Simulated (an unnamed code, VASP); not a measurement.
## TlRuS3 in VASP and in the unnamed code

INCAR

```
PREC = Accurate ; ENCUT = 600
EDIFF = 1E-7 ; ISMEAR = 0
SIGMA = 0.1 ; LREAL = False
LASPH = True ; NELM = 60
ALGO = Normal ; ISIF = 3
LWAVE = False ; LCHARG = False
GGA = PE ; IBRION = 2
NSW = 100 ; EDIFFG = -0.01
```

KPOINTS

```
Automatic mesh
0
Gamma
  8 8 8
```

The input POSCAR:

```
TlRuS3
1.0
    4.7132906228      0.0000000000      0.0000000000
    0.0000000000      4.7132906228      0.0000000000
    0.0000000000      0.0000000000      4.7132906228
Tl Ru S
1 1 3
Direct
    0.5000000000      0.5000000000      0.5000000000
    0.0000000000      0.0000000000      0.0000000000
    0.5000000000      0.0000000000      0.0000000000
    0.0000000000      0.5000000000      0.0000000000
    0.0000000000      0.0000000000      0.5000000000
```

Input for the unnamed code:

```yaml
crystal:
  lattice:
    - [4.7132906228, 0.0, 0.0]
    - [0.0, 4.7132906228, 0.0]
    - [0.0, 0.0, 4.7132906228]
  atoms:
    - { symbol: Tl, position: [0.5, 0.5, 0.5] }
    - { symbol: Ru, position: [0.0, 0.0, 0.0] }
    - { symbol: S, position: [0.5, 0.0, 0.0] }
    - { symbol: S, position: [0.0, 0.5, 0.0] }
    - { symbol: S, position: [0.0, 0.0, 0.5] }
basis:
  ecutwfc: 420
kpoints:
  mp_grid: { grid: [8, 8, 8] }
hamiltonian:
  xc: pbe
scf:
  occupations: { method: gaussian, width: 0.1 }
output:
  forces: true
  stress: true
  eigenvalues: true
  write_density: true
  write_potential: true
  elf: true
  volumetric_format: npy
relax:
  adjacent_minimum: "off"
  f_tol: 0.01
  max_steps: 80
  cell: { stress_tol: 0.05 }
```

Change from the starting cell: species swapped into the NaNiH3 type (Pm-3m, No. 221).

Alike in both runs: task relaxation of cell and atoms; functional PBE; k mesh 8 × 8 × 8; occupations gaussian, width 0.1 eV; no spin polarisation.

```csv
,VASP,unnamed code
version,VASP 6.6.1,unnamed code
potentials or method,"VASP PAW PBE potentials, release 64 (Tl_d, Ru_pv, S)","scalar-relativistic, plane waves, PAW"
plane-wave cutoff (eV),600,420
valence electrons in the cell,45,47
```

```csv
,VASP,unnamed code,unnamed code less VASP
"gap on the k mesh at the Fermi level, each at its own relaxed structure (eV)",none,none,-
relaxed volume (Å³/atom),20.98,20.99,+0.009
relaxed cell length with the largest relative difference (Å),4.716,4.717,+0.0007
```

A gap of «none» marks a metal or a gap that the smearing closes. The two sets of potentials don't hold the same shells in valence.

The runs have no spin-orbit coupling, so splittings on Tl are missing.

Time and hardware:

|  | VASP | unnamed code |
| --- | --- | --- |
| wall time | not given | 10 s |
| run on | 1 core | 1 thread |
| processor | Intel Xeon 6975P-C (Granite Rapids) | Intel Xeon 6975P-C (Granite Rapids) |
| launch command | `mpirun -np 1 vasp_std > vasp.out` | `dft run input.yaml --threads 1 --pin off --max-ram 2048MiB --backend cpu --events-out ev --progress --plain --runs-dir out` |

Each time is that of a single run on a shared host, so it is rough. The unnamed code's time covers its whole relaxation, of 3 steps. The unnamed code was a development build. These times show the scale of the cost.
